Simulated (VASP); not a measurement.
Method: PBE GGA, VASP's PBE PAW potentials (set 64) (plane waves; VASP).

VASP input:

### KPOINTS
```
Automatic
0
Gamma
  10 10 6
0 0 0
```

POSCAR:
```
Dy
1.0
  1.8149381548  -3.1435648906   0.0000000000
  1.8149381548   3.1435648906   0.0000000000
  0.0000000000   0.0000000000   5.5907981472
Dy
2
Cartesian
  1.8149381548   1.0478570592   1.3976995368
  1.8149381548  -1.0478570592   4.1930986104
```

**INCAR**
```
SYSTEM = Dy
PREC = Accurate
ENCUT = 480
EDIFF = 1E-7
NELM = 100
ALGO = Normal
LREAL = .FALSE.
LASPH = .TRUE.
ISMEAR = 1
SIGMA = 0.1
GGA = PE
LMAXMIX = 6
LWAVE = .FALSE.
LCHARG = .FALSE.
ISIF = 3
IBRION = 2
NSW = 40
EDIFFG = -0.01
PSTRESS = 300
```

POTCAR, in this order: Dy_3 (PBE.64 set). Program: vasp_std.

The run wrote:

### OSZICAR
```
...
   2 F= 0.81375581E+01 E0= 0.81366928E+01  d E =0.526710E+01
       N       E                     dE             d eps       ncg     rms          rms(c)
DAV:   1    -0.303407976004E+02   -0.34153E+02   -0.55173E+02  1456   0.215E+02    0.462E+01
DAV:   2    -0.143992764385E+02    0.15942E+02   -0.31636E+01  1694   0.714E+01    0.205E+01
DAV:   3    -0.787088467921E+01    0.65284E+01   -0.14760E+01  2249   0.345E+01    0.257E+00
DAV:   4    -0.789461231552E+01   -0.23728E-01   -0.83436E-01  1948   0.842E+00    0.169E+00
DAV:   5    -0.795114459451E+01   -0.56532E-01   -0.83464E-02  1778   0.295E+00    0.480E-01
DAV:   6    -0.795302538280E+01   -0.18808E-02   -0.40197E-03  2225   0.598E-01    0.176E-01
DAV:   7    -0.795284206000E+01    0.18332E-03   -0.34228E-04  1856   0.169E-01    0.189E-02
DAV:   8    -0.795284632436E+01   -0.42644E-05   -0.26917E-05  1790   0.543E-02    0.918E-03
DAV:   9    -0.795284704126E+01   -0.71689E-06   -0.97532E-07  2045   0.100E-02    0.293E-03
DAV:  10    -0.795284706797E+01   -0.26710E-07   -0.34877E-08   888   0.199E-03
   3 F= 0.49494982E+00 E0= 0.49621640E+00  d E =-.237551E+01
       N       E                     dE             d eps       ncg     rms          rms(c)
DAV:   1    -0.778445845283E+01    0.16839E+00   -0.10688E+00  1456   0.925E+00    0.145E+00
DAV:   2    -0.774646166570E+01    0.37997E-01   -0.10272E-01  1756   0.345E+00    0.754E-01
DAV:   3    -0.772766872571E+01    0.18793E-01   -0.44761E-02  2154   0.207E+00    0.246E-01
DAV:   4    -0.772784463369E+01   -0.17591E-03   -0.19089E-03  1831   0.359E-01    0.189E-01
DAV:   5    -0.772790352197E+01   -0.58888E-04   -0.25888E-04  1636   0.143E-01    0.294E-02
DAV:   6    -0.772789532705E+01    0.81949E-05   -0.28762E-05  2218   0.536E-02    0.240E-02
DAV:   7    -0.772789087456E+01    0.44525E-05   -0.39878E-06  1806   0.189E-02    0.236E-03
DAV:   8    -0.772789095360E+01   -0.79038E-07   -0.24302E-07  1217   0.533E-03
   4 F= 0.45944246E+00 E0= 0.46111510E+00  d E =-.241102E+01
       N       E                     dE             d eps       ncg     rms          rms(c)
DAV:   1    -0.759412332598E+01    0.13377E+00   -0.44372E-01  1456   0.600E+00    0.954E-01
DAV:   2    -0.757834410105E+01    0.15779E-01   -0.42545E-02  1731   0.223E+00    0.493E-01
DAV:   3    -0.757051028325E+01    0.78338E-02   -0.18598E-02  2157   0.134E+00    0.161E-01
DAV:   4    -0.757058883648E+01   -0.78553E-04   -0.78392E-04  1801   0.229E-01    0.123E-01
DAV:   5    -0.757062090615E+01   -0.32070E-04   -0.10824E-04  1636   0.929E-02    0.192E-02
DAV:   6    -0.757061739722E+01    0.35089E-05   -0.12291E-05  2210   0.351E-02    0.157E-02
DAV:   7    -0.757061488623E+01    0.25110E-05   -0.16889E-06  1796   0.122E-02    0.145E-03
DAV:   8    -0.757061492914E+01   -0.42906E-07   -0.82049E-08   783   0.340E-03
   5 F= 0.45267300E+00 E0= 0.45424859E+00  d E =-.241779E+01
       N       E                     dE             d eps       ncg     rms          rms(c)
DAV:   1    -0.750563157658E+01    0.64983E-01   -0.78580E-02  1456   0.254E+00    0.412E-01
DAV:   2    -0.750284265956E+01    0.27889E-02   -0.74985E-03  1721   0.940E-01    0.208E-01
DAV:   3    -0.750145357449E+01    0.13891E-02   -0.32308E-03  2152   0.561E-01    0.675E-02
DAV:   4    -0.750146865761E+01   -0.15083E-04   -0.14042E-04  1816   0.978E-02    0.524E-02
DAV:   5    -0.750147839144E+01   -0.97338E-05   -0.19143E-05  1631   0.391E-02    0.779E-03
DAV:   6    -0.750147774483E+01    0.64661E-06   -0.22013E-06  2186   0.149E-02    0.651E-03
DAV:   7    -0.750147685762E+01    0.88721E-06   -0.29510E-07  1179   0.519E-03    0.492E-04
DAV:   8    -0.750147687149E+01   -0.13873E-07   -0.24945E-08   743   0.185E-03
   6 F= 0.45371031E+00 E0= 0.45521074E+00  d E =-.241675E+01
       N       E                     dE             d eps       ncg     rms          rms(c)
DAV:   1    -0.753752458356E+01   -0.36048E-01   -0.21526E+00  1466   0.115E+01    0.919E-01
DAV:   2    -0.751219019900E+01    0.25334E-01   -0.58554E-02  1876   0.265E+00    0.693E-01
DAV:   3    -0.750048727897E+01    0.11703E-01   -0.12527E-02  1973   0.971E-01    0.425E-01
DAV:   4    -0.750012314636E+01    0.36413E-03   -0.21172E-03  2057   0.395E-01    0.171E-01
DAV:   5    -0.750013481658E+01   -0.11670E-04   -0.80361E-05  1784   0.766E-02    0.111E-02
DAV:   6    -0.750013391092E+01    0.90566E-06   -0.56395E-06  1993   0.195E-02    0.921E-03
DAV:   7    -0.750013375178E+01    0.15914E-06   -0.54014E-07  1619   0.681E-03    0.807E-04
DAV:   8    -0.750013376518E+01   -0.13402E-07   -0.23715E-08   793   0.155E-03
   7 F= 0.43047868E+00 E0= 0.43066604E+00  d E =-.232316E-01
       N       E                     dE             d eps       ncg     rms          rms(c)
DAV:   1    -0.751674266187E+01   -0.16609E-01   -0.18782E+00  1456   0.107E+01    0.882E-01
DAV:   2    -0.749299615606E+01    0.23747E-01   -0.50927E-02  1856   0.248E+00    0.611E-01
DAV:   3    -0.748202537004E+01    0.10971E-01   -0.12221E-02  1958   0.953E-01    0.356E-01
DAV:   4    -0.748178286823E+01    0.24250E-03   -0.19368E-03  2119   0.378E-01    0.157E-01
DAV:   5    -0.748179290474E+01   -0.10037E-04   -0.57321E-05  1735   0.648E-02    0.944E-03
DAV:   6    -0.748179171808E+01    0.11867E-05   -0.45546E-06  1978   0.178E-02    0.105E-02
DAV:   7    -0.748179163251E+01    0.85570E-07   -0.40848E-07  1403   0.589E-03
   8 F= 0.42166820E+00 E0= 0.42154532E+00  d E =-.320421E-01
       N       E                     dE             d eps       ncg     rms          rms(c)
DAV:   1    -0.747813384616E+01    0.36579E-02   -0.48988E-02  1456   0.173E+00    0.147E-01
DAV:   2    -0.747746667259E+01    0.66717E-03   -0.13240E-03  1861   0.403E-01    0.988E-02
DAV:   3    -0.747716079716E+01    0.30588E-03   -0.34559E-04  1955   0.163E-01    0.580E-02
DAV:   4    -0.747715518912E+01    0.56080E-05   -0.53361E-05  2077   0.630E-02    0.259E-02
DAV:   5    -0.747715555219E+01   -0.36306E-06   -0.15922E-06  1774   0.108E-02    0.196E-03
DAV:   6    -0.747715549080E+01    0.61381E-07   -0.12575E-07  1015   0.302E-03
   9 F= 0.42155072E+00 E0= 0.42155471E+00  d E =-.321596E-01
       N       E                     dE             d eps       ncg     rms          rms(c)
DAV:   1    -0.774127107487E+01   -0.26412E+00   -0.85226E-01  1456   0.832E+00    0.140E+00
DAV:   2    -0.771158715767E+01    0.29684E-01   -0.78823E-02  1696   0.304E+00    0.680E-01
DAV:   3    -0.769663855640E+01    0.14949E-01   -0.32889E-02  2142   0.177E+00    0.220E-01
DAV:   4    -0.769672372677E+01   -0.85170E-04   -0.16291E-03  1876   0.345E-01    0.174E-01
DAV:   5    -0.769674157517E+01   -0.17848E-04   -0.21623E-04  1576   0.130E-01    0.249E-02
DAV:   6    -0.769673205126E+01    0.95239E-05   -0.27647E-05  2203   0.538E-02    0.205E-02
DAV:   7    -0.769673280690E+01   -0.75563E-06   -0.46585E-06  1831   0.202E-02    0.228E-03
DAV:   8    -0.769673273138E+01    0.75518E-07   -0.29160E-07  1178   0.570E-03
  10 F= 0.42444246E+00 E0= 0.42421800E+00  d E =0.289175E-02
       N       E                     dE             d eps       ncg     rms          rms(c)
DAV:   1    -0.758138549452E+01    0.11535E+00   -0.31803E-01  1456   0.508E+00    0.852E-01
DAV:   2    -0.757018194770E+01    0.11204E-01   -0.30171E-02  1711   0.188E+00    0.419E-01
DAV:   3    -0.756456052786E+01    0.56214E-02   -0.13034E-02  2152   0.113E+00    0.145E-01
DAV:   4    -0.756461580862E+01   -0.55281E-04   -0.58437E-04  1826   0.200E-01    0.114E-01
DAV:   5    -0.756464344864E+01   -0.27640E-04   -0.84998E-05  1586   0.803E-02    0.168E-02
DAV:   6    -0.756463956473E+01    0.38839E-05   -0.10332E-05  2205   0.331E-02    0.139E-02
DAV:   7    -0.756463710100E+01    0.24637E-05   -0.18434E-06  1831   0.128E-02    0.129E-03
DAV:   8    -0.756463716121E+01   -0.60206E-07   -0.10181E-07   862   0.356E-03
  11 F= 0.41960064E+00 E0= 0.41948159E+00  d E =-.195008E-02
```

OUTCAR:
```
------------------------ aborting loop because EDIFF is reached ----------------------------------------
  FORCE on cell =-STRESS in cart. coord.  units (eV):
  Direction    XX          YY          ZZ          XY          YZ          ZX
  --------------------------------------------------------------------------------------
  Total        7.9818570      7.9818549      7.9840287      0.0000000      0.0000000     -0.0000000
  in kB      299.9105449    299.9104664    299.9921427      0.0000000      0.0000000     -0.0000000
  external PRESSURE =      -0.0622820 kB  Pullay stress =     300.0000000 kB
  volume of cell :       42.64
      direct lattice vectors                 reciprocal lattice vectors
     1.553254273 -2.690314966  0.000000000     0.321904796 -0.185851845 -0.000000000
     1.553254273  2.690314966  0.000000000     0.321904796  0.185851845 -0.000000000
     0.000000000 -0.000000000  5.102078199    -0.000000000  0.000000000  0.195998564
 POSITION                                       TOTAL-FORCE (eV/Angst)
 -----------------------------------------------------------------------------------
      1.55325      0.89677      1.27552         0.000000     -0.000000      0.000000
      1.55325     -0.89677      3.82656        -0.000000      0.000000      0.000000
 -----------------------------------------------------------------------------------
    total drift:                               -0.000001      0.000065     -0.000009
  FREE ENERGIE OF THE ION-ELECTRON SYSTEM (eV)
  ---------------------------------------------------
  free  energy   TOTEN  =        -7.5646371612 eV

  energy  without entropy=       -7.5649943232  energy(sigma->0) =       -7.56475622
  enthalpy is  TOTEN    =         0.4196006393 eV   P V=        7.9842378005

 reached required accuracy - stopping structural energy minimisation
```
(Selected blocks of OUTCAR.)

### CONTCAR
```
Dy
   1.00000000000000
     1.5532542731055607   -2.6903149661150141    0.0000000000000000
     1.5532542731055607    2.6903149661150141    0.0000000000000000
     0.0000000000000000   -0.0000000000000000    5.1020781993854660
  Dy
     2
Direct
     0.3333330000000032    0.6666669999999968    0.2500000000000000
     0.6666669999999968    0.3333330000000032    0.7500000000000000
```

### OUTCAR
```
 val. band max:        5.3838574967   @ k =   0.1000   0.1000   0.3333

 cond. band min:       5.3971618793   @ k =   0.4000   0.1000   0.3333


 Fermi energy:         5.3943038995

 k-point     1 :       0.0000    0.0000    0.0000
  band No.  band energies     occupation
      1     -18.4278      2.00000
      2     -16.4919      2.00000
      3     -16.4919      2.00000
      4     -16.2335      2.00000
      5     -16.2251      2.00000
      6     -16.2251      2.00000
      7      -0.1068      2.00000
      8       2.4652      2.00000
      9       7.4268      0.00000
     10       7.5432      0.00000
     11       7.5432      0.00000
     12       8.5299      0.00000
     13       8.5299      0.00000

 k-point     2 :       0.1000   -0.0000    0.0000
  band No.  band energies     occupation
      1     -18.3601      2.00000
      2     -16.6753      2.00000
      3     -16.5465      2.00000
      4     -16.4167      2.00000
      5     -16.2574      2.00000
      6     -16.2485      2.00000
      7       0.3048      2.00000
      8       2.8630      2.00000
      9       6.6824     -0.00000
     10       7.7262      0.00000
     11       7.9240      0.00000
     12       7.9844      0.00000
     13       8.1899      0.00000

 k-point     3 :       0.2000   -0.0000    0.0000
  band No.  band energies     occupation
      1     -18.1692      2.00000
      2     -17.1430      2.00000
      3     -16.8778      2.00000
      4     -16.6806      2.00000
      5     -16.3328      2.00000
      6     -16.3156      2.00000
      7       1.3484      2.00000
      8       3.6639      2.00000
      9       5.9257     -0.00000
     10       6.1228     -0.00000
     11       7.3048     -0.00000
     12       8.5761      0.00000
     13       8.5854      0.00000

 k-point     4 :       0.3000   -0.0000    0.0000
  band No.  band energies     occupation
      1     -17.8921      2.00000
      2     -17.6933      2.00000
      3     -17.3871      2.00000
...
```

The 4f electrons are frozen in the core of the lanthanide potential, so 4f levels and their magnetism are missing. Dy is a metal here: the band maximum and minimum listed are only the levels on the k-mesh next to the Fermi energy, not the edges of a gap. Energy and stress use the plane-wave basis of the starting cell.

The system is elemental Dy in the hcp structure. This run relaxes it under an external pressure of 30 GPa, where hcp is a hypothetical phase: real Dy changes to other close-packed stackings at lower pressures. Symmetry was kept, so distortions that lower it aren't found.
